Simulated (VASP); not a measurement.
# Mesh, vacuum, cutoff and functional for Na(111), part 2 of 2

How far does the level below the vacuum of Na(111) depend on the numerical settings, and how far on the functional?

VASP 6.6.1, plane waves and PAW; the level of theory is named at each step.

So far, highest filled level below the vacuum (eV): step 2 (the base run) 2.47; step 11 (a lower cutoff, ENCUT 210) 2.47; step 12 (a lower cutoff, ENCUT 280) 2.47; step 13 (another smearing width, SIGMA 0.02) 2.47; step 14 (another smearing width, SIGMA 0.4) 2.56.

### 16. Another level, functional LDA, disp none (continued)

The PAW data sets were made with PBE, though LDA sets exist; this is a small mismatch.

Numbers from this step:

```
free energy (TOTEN)                        : -14.72 eV
energy at zero smearing                    : -14.72 eV
Fermi energy                               : -1.205 eV
vacuum levels                              : 1.384, 1.384 eV
work functions of the upper and lower face : 2.589, 2.589 eV
highest filled level below the vacuum      : 2.589 eV
```

Force by atom:

```tsv
atom	x (eV/Å)	y (eV/Å)	z (eV/Å)	size
Na1	0.000	0.000	0.177	0.177
Na2	0.000	0.000	0.103	0.103
Na3	0.000	0.000	-0.035	0.035
Na4	0.000	0.000	-0.029	0.029
Na5	0.000	0.000	-0.002	0.002
Na6	0.000	0.000	0.000	0.000
Na7	0.000	0.000	0.002	0.002
Na8	0.000	0.000	0.029	0.029
Na9	0.000	0.000	0.035	0.035
Na10	0.000	0.000	-0.103	0.103
Na11	0.000	0.000	-0.177	0.177
```

Against the base run its depth below the vacuum changes by +0.12 eV.

### 17. Another level, functional PBEsol, disp none

This step: PBEsol; plane waves and PAW (Na) (VASP 6.6.1).

INCAR

```
SYSTEM = Na
PREC = Normal
ENCUT = 350
EDIFF = 1E-06
NELM = 120
ISMEAR = 1
SIGMA = 0.1
LREAL = .FALSE.
ALGO = Normal
GGA = PS
NBANDS = 16
LORBIT = 11
LWAVE = .FALSE.
LCHARG = .FALSE.
KPAR = 4
IDIPOL = 3
LDIPOL = .TRUE.
DIPOL = 0.5 0.5 0.5
LVHAR = .TRUE.
LVACPOTAV = .TRUE.
```

POSCAR

```
Na
1.0
    5.9821233688      0.0000000000      0.0000000000
    2.9910616844      5.1806708060      0.0000000000
    0.0000000000      0.0000000000     30.2109581934
Na
11
Direct
    0.6666666667      0.6666666667      0.2979051489
    0.0000000000      0.0000000000      0.3383241191
    0.3333333333      0.3333333333      0.3787430894
    0.6666666667      0.6666666667      0.4191620596
    0.0000000000      0.0000000000      0.4595810298
    0.3333333333      0.3333333333      0.5000000000
    0.6666666667      0.6666666667      0.5404189702
    0.0000000000      0.0000000000      0.5808379404
    0.3333333333      0.3333333333      0.6212569106
    0.6666666667      0.6666666667      0.6616758809
    0.0000000000      0.0000000000      0.7020948511
```

KPOINTS

```
Automatic mesh
0
Gamma
6 6 1
0 0 0
```

PAW data sets: Na (PBE family, release 64).

Started as:

```bash
mpirun -np 4 vasp_std
```

The job ended after 26 s (4 MPI ranks of Intel Xeon Platinum 8259CL at 2.50GHz (Skylake/Cascade Lake), shared host; peak memory 1.3 GiB).

The PAW data sets were made with PBE, which is usual practice but a small mismatch for other functionals.

Against the base run its depth below the vacuum changes by +0.00 eV.

### 18. Another level, functional RPBE, disp none

This step: RPBE; plane waves and PAW (Na) (VASP 6.6.1).

Changes to INCAR since step 17:

```diff
@@ -9,3 +9,3 @@
 ALGO = Normal
-GGA = PS
+GGA = RP
 NBANDS = 16
```

POSCAR is that of step 17.

KPOINTS is that of step 17.

Started as:

```bash
mpirun -np 4 vasp_std
```

Run time: 27 s. Hardware: 4 MPI ranks; peak memory 1.3 GiB; 99 s of CPU time.

Against the base run its depth below the vacuum changes by -0.07 eV.

### 19. Another level, functional optB88-vdW, disp nonlocal

This step: optB88-vdW; plane waves and PAW (Na) (VASP 6.6.1).

Changes to INCAR since step 18:

```diff
@@ -9,3 +9,8 @@
 ALGO = Normal
-GGA = RP
+GGA = BO
+AGGAC = 0
+LUSE_VDW = .TRUE.
+PARAM1 = 0.1833333333
+PARAM2 = 0.22
+LASPH = .TRUE.
 NBANDS = 16
```

POSCAR is that of step 18.

KPOINTS is that of step 18.

Started as:

```bash
mpirun -np 4 vasp_std
```

The job ended after 4.4 min (4 MPI ranks; peak memory 3.4 GiB).

Against the base run its depth below the vacuum changes by +0.16 eV.

### 20. Another level, functional r2SCAN, disp none

This step: r2SCAN; plane waves and PAW (Na) (VASP 6.6.1).

Changes to INCAR since step 19:

```diff
@@ -9,7 +9,3 @@
 ALGO = Normal
-GGA = BO
-AGGAC = 0
-LUSE_VDW = .TRUE.
-PARAM1 = 0.1833333333
-PARAM2 = 0.22
+METAGGA = R2SCAN
 LASPH = .TRUE.
```

POSCAR is that of step 19.

KPOINTS is that of step 19.

Started as:

```bash
mpirun -np 4 vasp_std
```

Run time: 72 s. Hardware: 4 MPI ranks; peak memory 1.5 GiB; 4.7 min of CPU time.

Against the base run its depth below the vacuum changes by -0.03 eV.

### 21. The series together

Times are for 4 MPI ranks of Intel Xeon Platinum 8259CL at 2.50GHz (Skylake/Cascade Lake), shared host. Results by setting:

```tsv
no.	functional	highest filled level below the vacuum (eV)	time	memory (GiB)
1	LDA	2.589	20 s	1.1
2	PBEsol	2.473	26 s	1.3
3	RPBE	2.400	27 s	1.3
4	optB88-vdW	2.625	4.4 min	3.4
5	r2SCAN	2.438	72 s	1.5
```

### 22. All runs together

This step: slab, study of settings, base PBE; plane waves and PAW (VASP 6.6.1).

Derived from the runs above.

This step gave:

```yaml
highest_filled_level_below_the_vacuum: 2.469 eV
```

Energies of other functionals are not comparable and are left out. All runs:

```tsv
change from the base run	level below the vacuum (eV)	shift (eV)	energy change (meV/atom)	core seconds
base	2.469	0	0	112
mesh 3 x 3	2.705	0.236	-2.2	42.4
mesh 3 x 3	2.705	0.236	-2.2	42.4
mesh 9 x 9	2.565	0.096	-1.9	140
vacuum 5 A	-	-	-0.1	47.2
vacuum 8 A	-	-	0.8	56
vacuum 24 A	2.47	0.001	0	124
cutoff 210 eV	2.469	0	0	51.2
cutoff 280 eV	2.466	-0.004	0	53.6
smearing 0.02 eV	2.467	-0.002	0.5	104
smearing 0.4 eV	2.556	0.087	0.5	104
LDA	2.589	0.119	-	78.4
PBEsol	2.473	0.004	-	104
RPBE	2.4	-0.069	-	108
optB88-vdW	2.625	0.155	-	1048
r2SCAN	2.438	-0.031	-	288
```

### 23. Summary of results

* highest filled level below the vacuum: 2.47 eV

The base run puts the highest filled level 2.47 eV below the vacuum at the upper face. Among the meshes tried the largest shift is 0.24 eV (mesh 3 x 3, at 0.38 times the cost). The vacuum widths shift it by about 0.01 eV or less. The lower cutoffs shift it by about 0.01 eV or less. Among the smearing widths the largest shift is 0.09 eV (smearing 0.4 eV, at 0.93 times the cost). With vacuum 5 A and vacuum 8 A no flat vacuum forms, so no level is given there, and the line on vacuum widths holds for the others alone. The densest mesh still moves the level by 0.10 eV, so the base mesh is converged no better than that. The functionals span 0.22 eV, from RPBE to optB88-vdW. The program warns that it found no field-free region at its default tolerance, also in runs whose level could not be checked against a flat part of the potential; that adds doubt to those levels. The thickness of the slab was not varied, and the small cell can't reconstruct. Costs come from a shared host, and the base run also writes a finer density of states, so small ratios mean little. All runs hold the atoms as cut and share one family of PAW data sets, so relaxation and each functional's own lattice are left out. LASPH is on in the runs with optB88-vdW and r2SCAN and off in those with LDA, PBE, PBEsol and RPBE, so these rows differ in more than the functional.

[Lines on the potential files, build, host, timing and source positions are cut from VASP's logs without a mark.]

[Logs are printed without paths, hosts, clocks, repeated set-up lines and the standing remarks that a program may print on its own settings, such as how far it seeks lower states.]

[Hosts, paths, dates, database ids (printed as entryN), source tags and the programs' standing remarks are cut or masked in the printed files.]

[Runs that stopped without an error message from VASP are left out.]

[In band tables of VASP the shares of atoms and orbitals are scaled to a sum of 1 inside the atoms' spheres.]
